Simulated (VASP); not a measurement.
Here is a VASP 6.6.1 calculation.

Contents of INCAR:

```
ALGO = Normal
EDIFF = 1E-6
ENCUT = 520
GGA = PE
ISIF = 2
ISMEAR = 0
LASPH = T
LCHARG = T
LELF = T
LREAL = F
LVACPOTAV = T
LVHAR = T
LWAVE = F
NELM = 80
PREC = Accurate
SIGMA = 0.01
```

The input KPOINTS:

```
k-points
0
Gamma
  1 1 1
```

POSCAR

```
GaI3
1.0
   12.0000000000      0.0000000000      0.0000000000
    0.0000000000     14.0000000000      0.0000000000
    0.0000000000      0.0000000000     12.0000000000
I Ga
3 1
Direct
    0.6273190000      0.4778900000      0.6273980000
    0.3726400000      0.3503760000      0.4167030000
    0.4603450000      0.6488180000      0.3800990000
    0.4903740000      0.4943990000      0.4727560000
```

Potentials or basis: VASP PAW PBE potentials, release 64 (I, Ga_d).

Command:

```bash
$ cat potpaw_PBE.64/I/POTCAR potpaw_PBE.64/Ga_d/POTCAR > POTCAR
$ mpirun -np 1 vasp_gam > vasp.out
```

(1) What does it give for the largest force?

(2) Estimate the gap between the frontier levels.

Results:

(1) 0.709 eV/Å.

(2) 3.01 eV.

Caveat: spin-orbit coupling is left out, which moves the levels of the heavy elements.

The PBE single point behind this (4 atoms in its input) took 1.8 min of wall time on one MPI rank of AMD EPYC 9R45 (Zen 5). The host was shared with other jobs, which can slow a run.
